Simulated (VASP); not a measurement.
```
CELL_PARAMETERS angstrom
      0.00000     1.94821     1.87979
      1.96018     0.00000     1.87979
      1.96018     1.94821     0.00000
ATOMIC_POSITIONS crystal
  Ir 0.00000 0.00000 0.00000
```

The base run (VASP): PBE GGA, plane waves, VASP's PBE PAW potentials (set 64). Run with 400 eV cut-off, 15×15×15 Γ-centred mesh, first-order Methfessel-Paxton smearing of 0.10 eV, potentials Ir.

One setting is varied; ΔE counts from the base run. The base run took about 10 core-seconds. The timings are rough (shared machines, no repeats); factors under 2 mean little.

Pressures at a finite cut-off, here 400 eV, hold a Pulay part, which wasn't tested here.

```
setting           cost over the base run  electronic steps  ΔE (meV/atom)  pressure (GPa)
----------------  ----------------------  ----------------  -------------  --------------
PREC = Low                     about 1/2                11            0.1            4.23
PREC = Normal                  about 1/2                11            0.0            4.25
base run                       reference                11            0.0            4.25
PREC = Single       within a factor of 2                11            0.0            4.25
LASPH = .FALSE.     within a factor of 2                11            1.4            4.24
ADDGRID = .TRUE.    within a factor of 2                11            0.0            4.25
LREAL = Auto                         ___                11            ___             ___
```

What belongs in the gaps?

- LREAL = Auto, cost over the base run: about 3 times
- LREAL = Auto, ΔE (meV/atom): -0.5
- LREAL = Auto, pressure (GPa): 4.26

Left out are runs that failed, have no time on record or changed the cell.

The compound is Ir in the fcc structure. The cell was not relaxed at this level, it is distorted from the ideal structure.
